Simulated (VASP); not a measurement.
Given:

```
SrSe
1.0
    0.00000     3.10192     3.10192
    3.10192     0.00000     3.10192
    3.10192     3.10192     0.00000
Sr Se
1 1
Direct
  0.00000   0.00000   0.00000
  0.50000   0.50000   0.50000
```

Calculation: PBEsol GGA, VASP's PBE PAW potentials (set 64) (plane waves; VASP). Settings: 400 eV cut-off, 8×8×8 Γ-centred mesh, tetrahedra with Blöchl corrections, potentials Sr_sv Se.

**Question.** Tabulate the total density of states (states/eV per cell) against energy (eV; zero at the valence-band maximum or, without a gap, the Fermi level).

**Answer.** 
(E (eV), DOS (states/eV)): (-9.98, 0.00); (-9.75, 0.00); (-9.64, 0.00); (-9.41, 0.00); (-9.17, 0.00); (-9.06, 0.00); (-8.83, 0.00); (-8.60, 0.00); (-8.48, 0.00); (-8.25, 0.00); (-8.02, 0.00); (-7.79, 0.00); (-7.67, 0.00); (-7.44, 0.00); (-7.21, 0.00); (-7.09, 0.00); (-6.86, 0.00); (-6.63, 0.00); (-6.51, 0.00); (-6.28, 0.00); (-6.05, 0.00); (-5.93, 0.00); (-5.70, 0.00); (-5.47, 0.00); (-5.35, 0.00); (-5.12, 0.00); (-4.89, 0.00); (-4.78, 0.00); (-4.54, 0.00); (-4.31, 0.00); (-4.08, 0.00); (-3.97, 0.00); (-3.73, 0.00); (-3.50, 0.00); (-3.39, 0.00); (-3.16, 0.00); (-2.92, 0.00); (-2.81, 0.01); (-2.58, 0.62); (-2.35, 1.39); (-2.23, 2.26); (-2.00, 2.62); (-1.77, 2.18); (-1.65, 0.91); (-1.42, 1.38); (-1.19, 4.42); (-1.07, 8.21); (-0.84, 4.07); (-0.61, 2.22); (-0.49, 1.32); (-0.26, 0.57); (-0.03, 0.03); (0.20, 0.00); (0.32, 0.00); (0.55, 0.00); (0.78, 0.00); (0.90, 0.00); (1.13, 0.00); (1.36, 0.00); (1.47, 0.00); (1.71, 0.00); (1.94, 0.00); (2.05, 0.00); (2.28, 0.12); (2.52, 0.29); (2.63, 0.35); (2.86, 0.45); (3.09, 0.58); (3.21, 0.67); (3.44, 0.96); (3.67, 1.26); (3.90, 1.46); (4.02, 1.51); (4.25, 1.68); (4.48, 2.23); (4.60, 1.06); (4.83, 0.91); (5.06, 1.59); (5.18, 2.10); (5.41, 2.86)
Within 2 eV below the valence-band maximum the largest weight inside VASP's projection spheres is Se p.

The compound is SrSe in the rock salt structure. It was relaxed first.
